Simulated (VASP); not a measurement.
## Results of a VASP single-point calculation on AgF (strained zincblende)

POSCAR

```
Ag F
 1.0000000000000000
    -0.0066854537000000    2.6741814775999999    2.6741814775999999
     2.6741814775999999   -0.0066854537000000    2.6741814775999999
     2.6674960239000001    2.6674960239000001    0.0000000000000000
 Ag  F
   1   1
Cartesian
  0.0000000000000000  0.0000000000000000 -0.0055501673594048
  1.3337480119500000  1.3337480119500000  1.3426409061594049
```

```
gap between bands v and c : 0.33 eV
least direct gap          : 0.33 eV
```

Band v is the last that the valence electrons fill when counted band by band, and c is the next. Levels in eV from the top of v:

| point | v−1 | v | c | c+1 |
| --- | --- | --- | --- | --- |
| Γ | -0.01 | 0.00 | 0.33 | 13.69 |
| X | -0.72 | -0.71 | 6.05 | 6.98 |
| K | -0.79 | -0.55 | 6.68 | 7.14 |
| L | -0.36 | -0.35 | 4.94 | 5.80 |
| W | -1.07 | -0.46 | 7.13 | 7.29 |

Which of these levels of theory gave these results?
A. r²SCAN
B. HSE06
C. PBEsol
D. LDA
E. PBE
F. PBE with spin–orbit coupling
G. PBE0

A.

The INCAR was:

```
PREC = Accurate
SIGMA = 0.02
NBANDS = 16
NSW = 0
ISMEAR = -1
ENCUT = 520
METAGGA = R2SCAN
EDIFF = 1E-7
LREAL = .FALSE.
ISIF = 2
LASPH = .TRUE.
LCHARG = .FALSE.
LWAVE = .FALSE.
IBRION = -1
ALGO = Normal
NELM = 120
```

Cost: the r2SCAN single point behind this (2 atoms in its input) took 2.8 min on one MPI rank of Intel Xeon Platinum 8488C. Command: `mpirun -np 1 vasp_std`. The host was shared with other jobs, which can slow a run.
